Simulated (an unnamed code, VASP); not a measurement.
**Li in two plane-wave programs**

Wanted: the spread between two codes on one cell, functional and k mesh. The structure shown is the end of the unnamed-code relaxation below.

Program: the unnamed code. Level of theory: plane waves, with VASP 6.6.1 beside it; PBE. Results are calculated unless marked as measured.

## 1. Starting point

The cell holds 3 atoms: 3 Li. Its edges and angles: a = 3.099 Å, b = 3.099 Å, c = 33.671 Å, α = 90.0°, β = 90.0°, γ = 60.0°. It derives from Li. Vacuum lies along c.

Structure file:

```cif
data_structure
_symmetry_space_group_name_H-M 'P 1'
_symmetry_Int_Tables_number 1
_cell_length_a 3.0992
_cell_length_b 3.0992
_cell_length_c 33.6712
_cell_angle_alpha 90.000
_cell_angle_beta 90.000
_cell_angle_gamma 60.009
_cell_volume 280.12
loop_
_atom_site_label
_atom_site_type_symbol
_atom_site_fract_x
_atom_site_fract_y
_atom_site_fract_z
_atom_site_occupancy
Li1 Li 0.05554 0.05554 0.19568 1
Li2 Li 0.38892 0.38892 0.26633 1
Li3 Li 0.05554 0.05554 0.33699 1
```

## 2. The unnamed code: relaxation, PBE

The unnamed code runs on its PAW soft_1 files.

This run makes the geometry at which the two programs are then compared.

Contents of input.yaml:

```yaml
crystal:
  lattice:
    - [1.5526050536, 2.688590751, 0.0]
    - [-1.5526050536, 2.688590751, 0.0]
    - [0.0, 0.0, 33.6711858045]
  atoms:
    - { symbol: Li, position: [0.0555644784, 0.0555644784, 0.1960849595] }
    - { symbol: Li, position: [0.3888710433, 0.3888710433, 0.266334695] }
    - { symbol: Li, position: [0.0555644784, 0.0555644784, 0.3365844305] }
  periodic: [true, true, false]
kpoints:
  mp_grid: { grid: [15, 15, 1] }
hamiltonian:
  xc: pbe
  pseudopotentials: { kind: paw, paw: { folder: soft_1 } }
scf:
  occupations: { method: methfessel_paxton, width: 0.2 }
output:
  forces: true
  stress: true
  eigenvalues: true
relax:
  adjacent_minimum: "off"
  f_tol: 0.001
  max_steps: 60
  cell: { stress_2d_tol: 0.002 }
```

Started as:

```console
$ dft run input.yaml --threads 4 --pin off --max-ram 16384MiB --backend cpu --events-out ev --progress --plain --runs-dir out
```

Numbers of over 12 decimals in the logs are rounded to 6 here.

The log of the run:

```text
Engine: dft, aarch64-unknown-linux-gnu
Pseudopotentials: kind: paw
Pseudopotential: Li, paw, valence charge 3, recommended cutoff 420 eV (normal), soft_1/Li.paw
Functional definition: PBE
  parameter kappa = 0.804
  parameter beta = 0.066725
  exchange = pbe_x(kappa = kappa, mu = beta*pi^2/3)
  correlation = pbe_c(beta = beta)
Crystal: 3 atoms, lattice volume = 281.109 Å³
Basis set: ecut = 420 eV, 5441 PW (Γ), exchange–correlation on 48×48×480 points (8 copies of the dense FFT grid, shifted against one another)
Bands: 9, of which v1, the nominal top of the filled ones, is band 5 counted from 1 (4 counted from 0)
Symmetry: 4 space group operations
Space group: Amm2 (ITA 38), of the structure as read, at distance tolerance 6.6e-5 Å
k-points: 64 of 225 (time reversal used)
Non-local potential: Li, projectors of the file, l = 0: 3, l = 1: 2, l = 2: 1
PAW form: soft (Blöchl's): semilocal exchange-correlation on the pseudo side does not see the compensation charge
PAW one-centre angular grid: Li, 110 points (default); XC on 96 Gauss nodes
Initial density: superposition of atomic densities (neutral atoms: chi_scale 0, normalization atom)
Initial wavefunctions: pseudopotential atomic-orbital guess
Functional: x = pbe(κ = 0.804, μ = 0.219515), c = pbe(β = 0.066725)
SCF iter   1: F=—  HF=-614.311301 eV  |F-HF|=—  |Δ(HF+E_count)|=         —  Δρ=8.78e-3  dr2=4.03e0  ethr=3.10e-3  ⟨swp⟩=10.7  Hψ=6893  notcnv=0
preconditioner: auto → LDOS  [insulator: Δε(μ)=0.134 eV  Ē_g=4.835 eV  σ=0.200 eV  W_gap=0.53  n_scr=16 (ndim 8)  ℏωp=3.8 eV  f_vac=0.669  D(μ)=1.03/eV (n_scr^D=8)  ε∞_Penn≈1.6  β→1.0]
SCF iter   2: F=—  HF=-613.792281 eV  |F-HF|=—  |Δ(HF+E_count)|=   5.19e-1  S|Δr|=    0.00e0  Δρ=7.61e-3  dr2=2.52e0  ethr=3.10e-3  ⟨swp⟩=3.6  Hψ=1687  notcnv=0  defer=4
SCF iter   3: F=—  HF=-613.562874 eV  |F-HF|=—  |Δ(HF+E_count)|=   2.29e-1  S|Δr|=    0.00e0  Δρ=1.23e-3  dr2=4.41e-2  ethr=3.10e-3  ⟨swp⟩=3.2  Hψ=1803  notcnv=0  defer=4
SCF iter   4: F=—  HF=-613.557680 eV  |F-HF|=—  |Δ(HF+E_count)|=   5.19e-3  S|Δr|=    0.00e0  Δρ=6.16e-4  dr2=1.29e-2  ethr=4.90e-4  ⟨swp⟩=1.6  Hψ=862  notcnv=0  defer=4
SCF iter   5: F=—  HF=-613.557027 eV  |F-HF|=—  |Δ(HF+E_count)|=   6.53e-4  S|Δr|=    0.00e0  Δρ=2.03e-4  dr2=6.61e-4  ethr=1.44e-4  ⟨swp⟩=1.1  Hψ=609  notcnv=0  defer=4
SCF iter   6: F=—  HF=-613.557005 eV  |F-HF|=—  |Δ(HF+E_count)|=   2.18e-5  S|Δr|=    0.00e0  Δρ=1.05e-4  dr2=3.52e-4  ethr=7.34e-6  ⟨swp⟩=1.6  Hψ=629  notcnv=0  defer=4
SCF iter   7: F=—  HF=-613.556943 eV  |F-HF|=—  |Δ(HF+E_count)|=   6.24e-5  S|Δr|=    0.00e0  Δρ=3.73e-5  dr2=4.85e-5  ethr=3.91e-6  ⟨swp⟩=1.1  Hψ=574  notcnv=0  defer=4
SCF iter   8: F=—  HF=-613.556931 eV  |F-HF|=—  |Δ(HF+E_count)|=   1.18e-5  S|Δr|=    0.00e0  Δρ=2.43e-6  dr2=1.50e-7  ethr=5.38e-7  ⟨swp⟩=1.7  Hψ=661  notcnv=0  defer=4
iter 9 did not close the SCF: its close was put off until two iterations running show no level that it waits for move by more than its bar (scf_convergence_deferred on its scf_iter line)
SCF iter   9: F=-613.556931 eV  HF=-613.556931 eV  |F-HF|=1.43e-8  |Δ(HF+E_count)|=   2.54e-9  S|Δr|=    0.00e0  Δρ=7.39e-7  dr2=2.20e-8  ethr=1.11e-9  ⟨swp⟩=9.1  Hψ=3684  notcnv=0
iter 10 did not close the SCF: its close was put off until two iterations running show no level that it waits for move by more than its bar (scf_convergence_deferred on its scf_iter line)
SCF iter  10: F=-613.556931 eV  HF=-613.556931 eV  |F-HF|=2.34e-10  |Δ(HF+E_count)|=  5.66e-10  S|Δr|=    0.00e0  Δρ=1.03e-7  dr2=6.61e-11  ethr=2.44e-10  ⟨swp⟩=1.9  Hψ=1647  notcnv=0
SCF iter  11: F=-613.556931 eV  HF=-613.556931 eV  |F-HF|=2.68e-11  |Δ(HF+E_count)|=  2.12e-10  S|Δr|=    0.00e0  Δρ=1.75e-8  dr2=1.14e-12  ethr=1.00e-12  ⟨swp⟩=1.0  Hψ=1565  notcnv=0
SCF 1 converged in 11 iterations: F = -613.556931 eV  dr2 = 1.14e-12
  greatest PAW one-centre occupation: 1.000 electrons in one spin orbital (limit 2), on the Li atom at site 2 (counted from 0), in its partial waves of l = 0
relax step   1: F+E_penalty+E_count = -613.55693108 eV  Δ(F+E_penalty+E_count) = +0.000e0 eV  max|allowed force component| = 8.812e-3 eV/Å  Δτ_max = 0.0000 Å  P = -0.034 N/m  Ω = 281.109 Å³  fix = [c, alpha, beta]  reactions: c -0.000 N/m  (11 SCF iters, dr2 threshold 1.00e-7 eV, accepted)
[...]
relax step   4: F+E_penalty+E_count = -613.55708035 eV  Δ(F+E_penalty+E_count) = -8.216e-6 eV  max|allowed force component| = 1.184e-3 eV/Å  Δτ_max = 0.0014 Å  P = +0.011 N/m  Ω = 279.933 Å³  energy of the carried Pulay correction = +1.934e-6 eV  fix = [c, alpha, beta]  reactions: c +0.000 N/m  (6 SCF iters, dr2 threshold 6.82e-10 eV, accepted)
[...]
relax step   5: F+E_penalty+E_count = -613.55708349 eV  Δ(F+E_penalty+E_count) = -3.143e-6 eV  max|allowed force component| = 1.126e-4 eV/Å  Δτ_max = 0.0013 Å  P = +0.002 N/m  Ω = 280.078 Å³  energy of the carried Pulay correction = +1.694e-6 eV  fix = [c, alpha, beta]  reactions: c +0.000 N/m  (6 SCF iters, dr2 threshold 1.43e-10 eV, accepted)
[...]
relax step   6: F+E_penalty+E_count = -613.55708352 eV  Δ(F+E_penalty+E_count) = -2.556e-8 eV  max|allowed force component| = 5.243e-6 eV/Å  Δτ_max = 0.0001 Å  P = +0.000 N/m  Ω = 280.116 Å³  energy of the carried Pulay correction = +1.631e-6 eV  fix = [c, alpha, beta]  reactions: c -0.000 N/m  (5 SCF iters, dr2 threshold 6.05e-12 eV, accepted)
[...]
relax step   7: F+E_penalty+E_count = -613.55708168 eV  Δ(F+E_penalty+E_count) = +1.842e-6 eV  max|allowed force component| = 6.952e-6 eV/Å  Δτ_max = 0.0000 Å  P = +0.000 N/m  Ω = 280.116 Å³  fix = [c, alpha, beta]  reactions: c -0.000 N/m  stress off target by 2.18e-4 N/m on what of the cell is left free  SCF on the basis re-selected at this cell (its energy is not comparable with the rows above)  (5 SCF iters)
basis re-selected at this cell: Δ(F+E_penalty+E_count) = +1.842e-6 eV, ΔP = +0.000 N/m vs the last step (what re-selecting the basis moved, of the pressure what is left beyond the Pulay correction that the steps carried, after the strain that the cell walked since its last selection, with what the two solves' SCF thresholds leave and, on support functions, any second-order correction that the steps lacked; it is no m [...]
SCF converged after 5 iterations
Stability not checked: this state was not tested for a lower state beside it, because cold or Methfessel-Paxton smearing, or corrected tetrahedra, fill the levels in a way that the test cannot read (fill_not_monotonic; see scf.lower_state_search)
Free energy (F): -613.557082 eV
Harris-Foulkes:  -613.557082 eV  (|F-HF|=0.00e0)
Internal energy: -613.554677 eV  (E = F + TS)
E sigma→0 (E₀):  -613.556481 eV
Entropy (-TS):   -0.002405 eV (-0.802 meV/atom)
Fermi energy:    -3.355906 eV
--- Per-component energies (eV) ---
  E_band       = -314.851956
  E_kinetic    = 46.513083
  E_local      = -5812.256769  (includes V_loc(G=0)·N_el)
  E_nonlocal   = -59.453475
  E_hartree    = 2796.631419
  E_xc         = -24.116368
  E_vxc        = -31.089079  (∫ρ·V_xc dr)
  E_paw        = -71.987929  (= ΣΔE_a)
  E_vpaw       = -51.829318  (= ΣTr[D̂ρ^β])
  E_aug_tail   = 0.000768  (compensation charges beyond the density's cutoff)
  E_ewald      = 2511.114593
  E_smearing   = -0.002405  (= −TS)
  E_closure    = -0.000000  (closes the sum)
  Σ components = -613.557082   (vs F -613.557082, Δ=0.00e0)
--- Forces (eV/Å), atoms counted from 1 ---
  atom   1  Li     0.00000000    -0.00000084     0.00000695
  atom   2  Li     0.00000000     0.00000169     0.00000000
  atom   3  Li     0.00000000    -0.00000084    -0.00000695
  max |Σ_I F_I| component: 2.52e-10 eV/Å
--- 2D stress c σ (N/m, compression-positive) ---
       -0.000109       0.000000       0.000000
        0.000000       0.000218      -0.000000
        0.000000      -0.000000      -0.000000
  P = ½ c Tr σ = 0.0001 N/m
--- Band table (eV; the first three rows and the last of 64) ---
  k-point 0: bands = ["-50.2878", "-50.2876", "-49.8546", "-6.6876", "-5.6622", "-4.0273", "-3.0517", "-0.4558", "-0.2038"]
  k-point 1: bands = ["-50.2873", "-50.2872", "-49.8542", "-6.6188", "-5.5921", "-3.9502", "-2.9603", "-0.3741", "-0.1128"]
  k-point 2: bands = ["-50.2861", "-50.2859", "-49.8529", "-6.4123", "-5.3824", "-3.7211", "-2.6863", "-0.1327", "0.1599"]
  k-point 63: bands = ["-50.2774", "-50.2773", "-49.8443", "-3.2822", "-2.5951", "-2.3418", "0.0902", "0.8060", "1.1779"]
--- Relaxed structure (6 steps of the walk, 6 accepted, 1 SCFs on fresh bases) ---
  F+E_penalty+E_count = -613.55708168 eV   max|allowed force component| = 6.952e-6 eV/Å   (the final SCF, on the basis selected at the relaxed cell)
  cell:  # Å, volume = 280.1164 Å³
    - [1.549830, 2.683898, 0]
    - [-1.549830, 2.683898, 0]
    - [0, 0, 33.6711858045]
  atoms:
    - { symbol: Li, position: [0.055540, 0.055540, 0.195684] }
    - { symbol: Li, position: [0.388919, 0.388919, 0.266335] }
    - { symbol: Li, position: [0.055540, 0.055540, 0.336985] }
```

The job ended after 35 s (4 threads of Arm Neoverse V1, shared host; peak memory 0.61 GiB).

## 3. VASP: single point, PBE, pair 1

The same cell, functional, mesh and smearing now go to VASP, with its own data sets.

Lines of VASP's logs that name or quote its potential files are left out.

Contents of INCAR:

```
SYSTEM = Li
PREC = Accurate
ENCUT = 650
EDIFF = 1E-06
NELM = 120
ISMEAR = 1
SIGMA = 0.2
LREAL = .FALSE.
ALGO = Normal
GGA = PE
NBANDS = 10
LORBIT = 11
LWAVE = .FALSE.
LCHARG = .FALSE.
ISIF = 2
LDIPOL = .TRUE.
IDIPOL = 3
DIPOL = 0.5 0.5 0.266
LVHAR = .TRUE.
LASPH = .TRUE.
GGA_COMPAT = .FALSE.
NELMDL = -8
KPAR = 2
```

Contents of POSCAR:

```
Li
1.0
    1.5498303030      2.6838977777      0.0000000000
   -1.5498303030      2.6838977777      0.0000000000
    0.0000000000      0.0000000000     33.6711858045
Li
3
Direct
    0.0555404291      0.0555404291      0.1956840700
    0.3889191419      0.3889191419      0.2663346950
    0.0555404291      0.0555404291      0.3369853200
```

Contents of KPOINTS:

```
Automatic mesh
0
Gamma
15 15 1
0 0 0
```

The projector-augmented-wave data sets are Li_sv (PBE family, release 64).

Started as:

```console
$ mpirun -np 2 vasp_std
```

The log of the run:

```text
[banner, memory and clock lines left out]
running    2 mpi-ranks, on    1 nodes
 distrk:  each k-point on    1 cores,    2 groups
 distr:  one band on    1 cores,    1 groups

 POSCAR found type information on POSCAR Li
 POSCAR found :  1 types and       3 ions
 LDA part: xc-table for (Slater+PW92), standard interpolation
 POSCAR, INCAR and KPOINTS ok, starting setup
 FFT: planning ... GRIDC
 FFT: planning ... GRID_SOFT
 FFT: planning ... GRID
 WAVECAR not read
 entering main loop
       N       E                     dE             d eps       ncg     rms          rms(c)
DAV:   1     0.239168699379E+02    0.23917E+02   -0.51796E+03  1328   0.708E+02
DAV:   2     0.263418090959E+01   -0.21283E+02   -0.20158E+02  1892   0.126E+02
DAV:   3    -0.490767600969E+01   -0.75419E+01   -0.75105E+01  2498   0.522E+01
DAV:   4    -0.584621772667E+01   -0.93854E+00   -0.93666E+00  1866   0.275E+01
DAV:   5    -0.597290493792E+01   -0.12669E+00   -0.12662E+00  2268   0.752E+00
DAV:   6    -0.597485421983E+01   -0.19493E-02   -0.19493E-02  1776   0.116E+00
DAV:   7    -0.597489967441E+01   -0.45455E-04   -0.45455E-04  2224   0.176E-01
DAV:   8    -0.597490056555E+01   -0.89114E-06   -0.89102E-06  1990   0.254E-02    0.160E+00
DAV:   9    -0.533169740664E+01    0.64320E+00   -0.17587E+00  1534   0.240E+00    0.657E-01
DAV:  10    -0.523689129514E+01    0.94806E-01   -0.28763E-01  1802   0.120E+00    0.430E-01
DAV:  11    -0.522015118987E+01    0.16740E-01   -0.91364E-02  1752   0.626E-01    0.179E-01
DAV:  12    -0.520479684699E+01    0.15354E-01   -0.54734E-02  1796   0.502E-01    0.120E-01
DAV:  13    -0.520774892137E+01   -0.29521E-02   -0.14637E-03  1788   0.214E-01    0.592E-02
DAV:  14    -0.520724834858E+01    0.50057E-03   -0.15061E-03  1834   0.114E-01    0.368E-02
DAV:  15    -0.520911370121E+01   -0.18654E-02   -0.49953E-03  1704   0.124E-01    0.524E-02
DAV:  16    -0.520880430456E+01    0.30940E-03   -0.12903E-03  1718   0.767E-02    0.219E-02
DAV:  17    -0.520908067473E+01   -0.27637E-03   -0.39228E-04  1850   0.455E-02    0.698E-03
DAV:  18    -0.520919130958E+01   -0.11063E-03   -0.32056E-05  1774   0.205E-02    0.614E-03
DAV:  19    -0.520926651476E+01   -0.75205E-04   -0.34879E-05  1706   0.133E-02    0.232E-03
DAV:  20    -0.520927416808E+01   -0.76533E-05   -0.70364E-07  2006   0.450E-03    0.200E-03
DAV:  21    -0.520928925022E+01   -0.15082E-04   -0.95143E-07  1430   0.382E-03    0.151E-03
DAV:  22    -0.520928986374E+01   -0.61352E-06   -0.75093E-08  1586   0.202E-03
   1 F= -.52092899E+01 E0= -.52084546E+01  d E =-.250570E-02
```

Hardware: 2 MPI ranks of Intel Xeon 6975P-C (Granite Rapids), shared host.

Parts of OUTCAR (step 3):

```text
ion  position               nearest neighbor table
   1  0.056  0.056  0.196-
   2  0.389  0.389  0.266-
   3  0.056  0.056  0.337-

  LATTYP: Found a base centered orthorhombic cell.
 ALAT       =     3.0996606060
 B/A-ratio  =     1.7317365472
 C/A-ratio  =    10.8628621273

 Subroutine GETGRP returns: Found  4 space group operations
 (whereof  2 operations were pure point group operations)

The static configuration has the point symmetry C_1h.
 The point group associated with its full space group is C_2v.

 Found     64 irreducible k-points:

   k-points           NKPTS =     64   k-points in BZ     NKDIM =     64   number of bands    NBANDS=     10

   dimension x,y,z NGX =    28 NGY =   28 NGZ =  280
   dimension x,y,z NGXF=    56 NGYF=   56 NGZF=  560

   ENCUT  =  650.0 eV  47.77 Ry    6.91 a.u.   6.44  6.44 70.00*2*pi/ulx,y,z

   NELECT =       9.0000    total number of electrons

 k-points in reciprocal lattice and weights: Automatic mesh
   0.00000000  0.00000000  0.00000000       0.004
   0.06666667 -0.00000000  0.00000000       0.018
   0.13333333 -0.00000000  0.00000000       0.018
   0.20000000 -0.00000000  0.00000000       0.018
   0.26666667 -0.00000000  0.00000000       0.018
   0.33333333 -0.00000000  0.00000000       0.018
   0.40000000  0.00000000  0.00000000       0.018
   0.46666667  0.00000000  0.00000000       0.018
   0.06666667  0.06666667  0.00000000       0.009
[...]
0.46666667  0.46666667  0.00000000       0.009
  -0.46666667  0.46666667  0.00000000       0.009

 dipolmoment           0.000000      0.000000      0.000012 electrons x Angstroem

 average (electrostatic) potential at core
       1 -68.4442       2 -68.0029       3 -68.4442

 E-fermi :  -2.4005

 k-point     1 :       0.0000    0.0000    0.0000
  band No.  band energies     occupation
    ...
      2     -49.3435      2.00000
      3     -48.9070      2.00000
      4      -5.7244      2.00000
      5      -4.7023      2.00000
      6      -3.0689      2.00002
      7      -2.0986     -0.05443
      8       0.4829     -0.00000
      9       0.7045     -0.00000
     10       0.9795     -0.00000

 k-point     2 :       0.0667   -0.0000    0.0000
  band No.  band energies     occupation
    ...
      2     -49.3431      2.00000
      3     -48.9066      2.00000
      4      -5.6559      2.00000
      5      -4.6323      2.00000
      6      -2.9918      2.00024
      7      -2.0072     -0.01778
      8       0.5656     -0.00000
      9       0.7958     -0.00000
     10       1.0695     -0.00000

 k-point     3 :       0.1333   -0.0000    0.0000
  band No.  band energies     occupation
    ...
      2     -49.3419      2.00000
      3     -48.9054      2.00000
      4      -5.4499      2.00000
      5      -4.4229      2.00000
      6      -2.7628      2.02799
      7      -1.7333     -0.00003
      8       0.8097     -0.00000
      9       1.0697     -0.00000
     10       1.3389     -0.00000

  Total       -0.0662728     -0.0661148     -0.0737205      0.0000000      0.0000000      0.0000000
  in kB       -0.3790596     -0.3781558     -0.4216578      0.0000000      0.0000000      0.0000000
  external PRESSURE =      -0.3929577 kB  Pullay stress =       0.0000000 kB

  energy-cutoff  :      650.00
  volume of cell :      280.12
      direct lattice vectors                 reciprocal lattice vectors
     1.549830303  2.683897778  0.000000000     0.322615966  0.186296216  0.000000000
    -1.549830303  2.683897778  0.000000000    -0.322615966  0.186296216  0.000000000
     0.000000000  0.000000000 33.671185804     0.000000000  0.000000000  0.029698984

 POSITION                                       TOTAL-FORCE (eV/Angst)
 -----------------------------------------------------------------------------------
      0.00000      0.29813      6.58891         0.000000      0.000241     -0.001799
      0.00000      2.08764      8.96781         0.000000     -0.000482      0.000000
      0.00000      0.29813     11.34670         0.000000      0.000241      0.001799
 -----------------------------------------------------------------------------------
    total drift:                                0.000000      0.000260      0.000072

  FREE ENERGIE OF THE ION-ELECTRON SYSTEM (eV)
  ---------------------------------------------------
  free  energy   TOTEN  =        -5.2092898637 eV

  energy  without entropy=       -5.2067841605  energy(sigma->0) =       -5.20845463

 vacuum level on the upper side and lower side of the slab         0.953         0.953

 total charge
# of ion       s       p       d       tot
------------------------------------------
    1        2.035   0.034   0.000   2.069
    2        2.032   0.043   0.000   2.075
    3        2.035   0.034   0.000   2.069
--------------------------------------------------
tot          6.103   0.112   0.000   6.214

[... 3 further parts left out ...]
```

This run has no spin polarisation. Its electron count is odd, so without a moment it is a metal by construction.

## 4. Comparison

Known differences besides the potentials themselves: the unnamed code cuts the interaction across the vacuum, VASP repeats the sheet with a dipole correction (LDIPOL); the cutoff is 420 eV in the unnamed code and 650 eV in VASP. Total energies have different zeros and are not compared.

Where the cell holds vacuum, a pressure given here is an average over it and none of the material.

## 5. The unnamed code: relaxation, PBE

This run makes the geometry at which the two programs are then compared.

The structure compared here is the end of the unnamed-code relaxation.

input.yaml, the sections that differ from step 2:

```yaml
crystal:
  lattice:
    - [1.6329939028, 2.5625197283, 0.0]
    - [-1.6329939028, 2.5625197283, 0.0]
    - [0.0, 0.0, 33.6711858045]
  atoms:
    - { symbol: Li, position: [0.0, 0.0, 0.1961396558] }
    - { symbol: Li, position: [0.5, 0.5, 0.266334695] }
    - { symbol: Li, position: [0.0, 0.0, 0.3365297341] }
  periodic: [true, true, false]
kpoints:
  mp_grid: { grid: [16, 16, 1] }
output:
  forces: true
  stress: true
  eigenvalues: true
  write_density: true
  write_potential: true
  elf: true
  volumetric_format: npy
# hamiltonian, scf, relax: as in step 2
```

Started as:

```console
$ dft run input.yaml --threads 4 --pin off --max-ram 16384MiB --backend cpu --events-out ev --progress --plain --runs-dir out
```

The log of the run:

```text
[...]
Crystal: 3 atoms, lattice volume = 281.799 Å³
Basis set: ecut = 420 eV, 5445 PW (Γ), exchange–correlation on 48×48×480 points (8 copies of the dense FFT grid, shifted against one another)
Bands: 9, of which v1, the nominal top of the filled ones, is band 5 counted from 1 (4 counted from 0)
Symmetry: 8 space group operations
[...]
k-points: 73 of 256
[...]
--- Band table (eV; the first three rows and the last of 73) ---
[...]
--- Relaxed structure (6 steps of the walk, 6 accepted, 1 SCFs on fresh bases) ---
[...]
cell:  # Å, volume = 281.4909 Å³
    - [1.634306, 2.557659, 0.0]
    - [-1.634306, 2.557659, 0.0]
    - [0.0, 0.0, 33.6711858045]
  atoms:
    - { symbol: Li, position: [0, 0, 0.196107] }
    - { symbol: Li, position: [0.500000, 0.500000, 0.266335] }
    - { symbol: Li, position: [0, 0, 0.336563] }
[key lines of the parts left out:]
SCF converged after 6 iterations
Free energy (F): -613.548503 eV
Fermi energy:    -3.339996 eV
P = ½ c Tr σ = 0.0001 N/m
```

The job ended after 25 s (4 threads of Arm Neoverse V1, shared host; peak memory 0.63 GiB).

[end of part 1 of 2]

[Lines on the potential files, build, host, timing and source positions are cut from VASP's logs without a mark.]

[Logs are printed without paths, hosts, clocks, repeated set-up lines and the standing remarks that a program may print on its own settings, such as how far it seeks lower states.]

[Hosts, paths, dates, database ids (printed as entryN), source tags and the programs' standing remarks are cut or masked in the printed files.]

[VASP runs that did not converge can be left out without a line of their own.]
